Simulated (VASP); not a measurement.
Output of a VASP run:

File OSZICAR:
```
       N       E                     dE             d eps       ncg     rms          rms(c)
DAV:   1     0.643054063199E+03    0.64305E+03   -0.30903E+04  1519   0.268E+03
DAV:   2     0.422454298581E+02   -0.60081E+03   -0.57448E+03  1651   0.602E+02
DAV:   3    -0.276479157392E+02   -0.69893E+02   -0.69012E+02  1726   0.208E+02
DAV:   4    -0.292856900900E+02   -0.16378E+01   -0.16359E+01  1663   0.337E+01
DAV:   5    -0.293003199985E+02   -0.14630E-01   -0.14627E-01  1775   0.317E+00    0.179E+01
DAV:   6    -0.268972284984E+02    0.24031E+01   -0.71008E+00  2460   0.435E+01    0.116E+01
DAV:   7    -0.269506617839E+02   -0.53433E-01   -0.17878E+00  1558   0.101E+01    0.640E+00
DAV:   8    -0.269384709762E+02    0.12191E-01   -0.46502E-01  2308   0.138E+01    0.134E+00
DAV:   9    -0.269044118194E+02    0.34059E-01   -0.13868E-01  2490   0.120E+01    0.225E-01
DAV:  10    -0.269075120328E+02   -0.31002E-02   -0.34292E-02  1976   0.177E+00    0.193E-01
DAV:  11    -0.269068690306E+02    0.64300E-03   -0.27853E-03  2367   0.122E+00    0.312E-02
DAV:  12    -0.269069195433E+02   -0.50513E-04   -0.46587E-04  1614   0.188E-01    0.156E-02
DAV:  13    -0.269069149911E+02    0.45523E-05   -0.40429E-05  1789   0.211E-01    0.775E-03
DAV:  14    -0.269069151798E+02   -0.18876E-06   -0.32284E-06  1355   0.151E-02
   1 F= -.23020343E+02 E0= -.23020343E+02  d E =-.230203E+02
```

OUTCAR:
```
------------------------ aborting loop because EDIFF is reached ----------------------------------------
  FORCE on cell =-STRESS in cart. coord.  units (eV):
  Direction    XX          YY          ZZ          XY          YZ          ZX
  --------------------------------------------------------------------------------------
  Total        3.8822544      3.8822544      3.9240134      0.0000000      0.0000000      0.0000000
  in kB       99.8889030     99.8889030    100.9633469      0.0000000      0.0000000      0.0000000
  external PRESSURE =       0.2470510 kB  Pullay stress =     100.0000000 kB
  volume of cell :       62.27
      direct lattice vectors                 reciprocal lattice vectors
     4.511864435  0.000000000  0.000000000     0.221637865  0.000000000  0.000000000
     0.000000000  4.511864435  0.000000000     0.000000000  0.221637865  0.000000000
     0.000000000  0.000000000  3.058899766     0.000000000  0.000000000  0.326914929
 POSITION                                       TOTAL-FORCE (eV/Angst)
 -----------------------------------------------------------------------------------
      0.00000      0.00000      0.00000         0.000000      0.000000     -0.000000
      2.25593      2.25593      1.52945         0.000000      0.000000     -0.000000
      1.36391      1.36391      0.00000         0.013967      0.013967     -0.000000
      3.61984      0.89203      1.52945         0.013967     -0.013967      0.000000
      0.89203      3.61984      1.52945        -0.013967      0.013967     -0.000000
      3.14796      3.14796      0.00000        -0.013967     -0.013967      0.000000
 -----------------------------------------------------------------------------------
    total drift:                                0.000000      0.000000     -0.000000
  FREE ENERGIE OF THE ION-ELECTRON SYSTEM (eV)
  ---------------------------------------------------
  free  energy   TOTEN  =       -26.9069151798 eV

  energy  without entropy=      -26.9069151798  energy(sigma->0) =      -26.90691518
  enthalpy is  TOTEN    =       -23.0203429045 eV   P V=        3.8865722753

 reached required accuracy - stopping structural energy minimisation
```
(Selected blocks of OUTCAR.)

**POSCAR**
```
ZnF2
1
    4.5118644349     0.0000000000     0.0000000000
    0.0000000000     4.5118644349     0.0000000000
    0.0000000000     0.0000000000     3.0588997664
Zn F
2 4
Direct
  0.0000000000   0.0000000000   0.0000000000
  0.5000000000   0.5000000000   0.5000000000
  0.3022930353   0.3022930353   0.0000000000
  0.8022930353   0.1977069647   0.5000000000
  0.1977069647   0.8022930353   0.5000000000
  0.6977069647   0.6977069647   1.0000000000
```

**Question.** Write an INCAR and KPOINTS that could have produced this output.

**Answer.** One answer among several that fit: the input of the run itself, LDA (Ceperley-Alder, Perdew-Zunger), plane waves, VASP's LDA PAW potentials (set 64).

KPOINTS:
```
Automatic mesh
0
G
5 5 7
```

**INCAR**
```
! general
SYSTEM =ZnF2
PREC   =Accurate
ENCUT  =620
LREAL  =.False.
LASPH  =.True.

! electronic loop
EDIFF  =1E-6
NELM   =100
ALGO   =Normal
LMAXMIX=4

! smearing
ISMEAR =0
SIGMA  =0.05

! ions
IBRION =2
NSW    =40
ISIF   =3
EDIFFG =-0.02
PSTRESS=100

! output
LWAVE  =.False.
LCHARG =.False.
```

POTCAR, in this order: Zn F (LDA.64 set). Program: vasp_std.

The compound is ZnF2 in the rutile structure. It was relaxed first under an external pressure of 10 GPa.
